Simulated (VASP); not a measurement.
Crystal: MgSnO2.

```
CELL_PARAMETERS angstrom
3.26529 -1.54351 0.00000
3.26529 1.54351 0.00000
-3.10015 0.00000 5.49440
ATOMIC_POSITIONS crystal
Mg 0.00000 0.00000 0.50000
Sn 0.00000 0.00000 0.00000
O 0.42472 0.42472 0.74786
O 0.57528 0.57528 0.25214
```

The cell was built by a generator and needn't be a form met in nature.

- Program: VASP 6.6.1
- Task: relaxation of cell and atoms
- Functional: PBE
- Potentials or basis: VASP PAW PBE potentials, release 64 (Mg, Sn_d, O)
- Cutoff: 520 eV
- k mesh: 6 × 6 × 3
- Occupations: gaussian, width 0.15 eV
- Spin: no spin polarisation

At the start: pressure 10.7 GPa; volume 13.85 Å³/atom.

**Question.** How do energy, volume and symmetry change on relaxing?

**Answer.** Over 18 steps the energy falls by 557.7 meV/atom and the volume is 12.75 Å³/atom (-7.9 %); space group C2/m (No. 12, to 0.05 Å).

The path:
```csv
step,energy change (eV),largest force (eV/Å),pressure (GPa),volume (Å³)
1,0.0000,4.2151,10.73,55.38
2,-1.4611,0.7831,-11.62,62.83
3,-1.4622,0.9140,-10.96,62.48
4,-2.0579,0.2030,-6.16,55.35
5,-2.1295,0.4359,-2.47,52.77
6,-2.2024,0.0809,-0.95,51.23
7,-2.2073,0.2721,1.60,50.14
8,-2.2104,0.1908,1.46,50.47
9,-2.2105,0.1589,0.77,50.60
10,-2.2106,0.1729,1.17,50.54
11,-2.2229,0.0970,-0.28,50.98
12,-2.2229,0.0933,-0.40,50.99
13,-2.2273,0.0911,0.09,50.81
14,-2.2281,0.0995,0.40,50.70
15,-2.2294,0.0908,-0.21,50.95
16,-2.2296,0.0804,-0.99,51.09
17,-2.2296,0.0921,-0.53,51.03
18,-2.2307,0.0532,-0.33,50.98
```

Final structure:
```
CELL_PARAMETERS angstrom
2.79895 -1.54569 0.09585
2.79895 1.54569 0.09585
-2.45814 0.00000 5.80795
ATOMIC_POSITIONS crystal
Mg 0.00000 0.00000 0.50000
Sn 0.00000 0.00000 0.00000
O 0.40399 0.40399 0.69284
O 0.59601 0.59601 0.30716
```

Caveat: the relaxation stopped at a loose force limit of 0.08 eV/Å, so its end isn't a converged minimum.

The PBE cell relaxation behind this (4 atoms in its input) took 2.2 min on one MPI rank of AMD EPYC 9R45 (Zen 5). Launch command: `mpirun -np 1 vasp_std > vasp.out`. The host was shared, so the time is rough.
